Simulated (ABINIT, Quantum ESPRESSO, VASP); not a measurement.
# CdF2 (P1, 3 atoms in the cell) computed with different codes at matched settings

Self-consistent single point, at a second geometry (atoms moved at random). First geometry:

```
CdF2
1.0
    0.00000     2.69500     2.69500
    2.69500     0.00000     2.69500
    2.69500     2.69500     0.00000
Cd F
1 2
Direct
  0.00000   0.00000   0.00000
  0.25000   0.25000   0.25000
  0.75000   0.75000   0.75000
```

Second geometry:
```yaml
crystal:
  lattice:
    - [0.00000, 2.69500, 2.69500]
    - [2.69500, 0.00000, 2.69500]
    - [2.69500, 2.69500, 0.00000]
  atoms:
    - { symbol: Cd, position: [0.00576, 0.00488, 0.99040] }
    - { symbol: F, position: [0.24562, 0.25152, 0.24343] }
    - { symbol: F, position: [0.74862, 0.74360, 0.76618] }
```

Shared settings, as Quantum ESPRESSO writes them: occupations = smearing; smearing = fd; degauss = 0.0036749 Ry; K_POINTS = automatic 7 7 7 0 0 0. Potentials and cutoffs stand in the table.

```csv
code,model,ΔF from the first geometry (meV/atom),pressure (GPa),largest force (eV/Å),gap on the mesh (eV),cutoff
ABINIT,"PBE, PAW (JTH v2.0 PBE PAW)",5.5,4.94,0.330,3.098,24 Ha
VASP,"PBE, VASP's PBE PAW potentials (set 64)",5.9,-3.38,0.354,3.116,400 eV
Quantum ESPRESSO,"PBE, SSSP 1.1.2 efficiency (PBE) pseudopotentials",5.7,5.07,0.336,3.072,45 Ry
```

Size of the force on each atom (eV/Å): Sizes of forces hide their directions.

| code | Cd1 | F2 | F3 |
|---|---|---|---|
| ABINIT | 0.224 | 0.228 | 0.330 |
| VASP | 0.242 | 0.244 | 0.354 |
| Quantum ESPRESSO | 0.234 | 0.231 | 0.336 |

Gaps are read on the mesh.

The spread over the programs that give each value: ΔF from the first geometry within 0.4 meV/atom; pressure within 8.45 GPa; largest force within 0.024 eV/Å; gap on the mesh within 0.044 eV.

In the pressure, VASP (by 8.32) lies more than 1 GPa from the median of the plane-wave programs.

VASP's run is marked for a possible Pulay error in its stress at this cutoff; no cutoff test was made.

The starting cell has typed, rounded lattice constants, without a prior relaxation at this level. For this run, on top of that: atoms moved at random.

Left out of this page: unnamed code, GPAW, Elk, FLEUR and SIESTA (not drawn, or without a comparable value); CP2K (unsound by tests on forces, stress, charge or solver warnings).
